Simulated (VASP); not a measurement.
Given:

```xyz
2
Lattice="4.3758 0.0000 0.0000 0.0000 4.3758 0.0000 0.0000 0.0000 4.3758" Properties=species:S:1:pos:R:3 pbc="T T T"
Cs     0.1200     0.0500     0.0000
Br     2.1879     2.1879     2.1879
```

Method: PBE GGA, VASP's PBE PAW potentials (set 64) (plane waves; VASP 6.6.1). Run with 400 eV cut-off, 5×5×5 Γ-centred mesh, Gaussian smearing of 0.050 eV, potentials Cs_sv Br.

**Question.** The ions, cell shape and volume are relaxed. Which structure does the run end with?

**Answer.** 
```xyz
2
Lattice="4.3922 0.0160 0.0000 0.0160 4.3926 0.0000 0.0000 0.0000 4.3926" Properties=species:S:1:pos:R:3 pbc="T T T"
Cs     0.0615     0.0259     0.0000
Br     2.2633     2.2290     2.1963
```
Space group Cmmm (65), at a tolerance of 0.03 Å.

**Question.** How do energy and volume change from the first to the last step?

**Answer.** The energy (σ→0) changes by -2.7 meV/atom and the volume by +1.1 %, in 8 ionic steps.

The compound is CsBr in the CsCl type structure. In the starting cell atoms are displaced from their ideal sites. This run relaxes it. Symmetry was kept, so distortions that lower it aren't found.
